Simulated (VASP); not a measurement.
Input:

```xyz
1
Lattice="-1.9108 1.9108 1.9108 1.9108 -1.9108 1.9108 1.9108 1.9108 -1.9108" Properties=species:S:1:pos:R:3 pbc="T T T"
K      0.0000     0.0000     0.0000
```

Method: PBE GGA, VASP's PBE PAW potentials (set 64) (plane waves; VASP). Run with 500 eV cut-off, 13×13×13 Γ-centred mesh, first-order Methfessel-Paxton smearing of 0.10 eV, potentials K_sv.

Energy and stress use the plane-wave basis of the starting cell.

Question: The ions, cell shape and volume at an external pressure of 30.0 GPa are relaxed. What does this cell relax into?

Answer: 
```xyz
1
Lattice="-1.7819 1.7819 1.7819 1.7819 -1.7819 1.7819 1.7819 1.7819 -1.7819" Properties=species:S:1:pos:R:3 pbc="T T T"
K      0.0000     0.0000     0.0000
```
Space group Im-3m (229), at a tolerance of 0.03 Å.

Question: How do energy and volume change from the first to the last step?

Answer: The energy (σ→0) changes by +805.5 meV/atom and the volume by -18.9 %, in 4 ionic steps.

The compound is K in the bcc structure. This run relaxes it under an external pressure of 30 GPa. Symmetry was kept, so distortions that lower it aren't found.
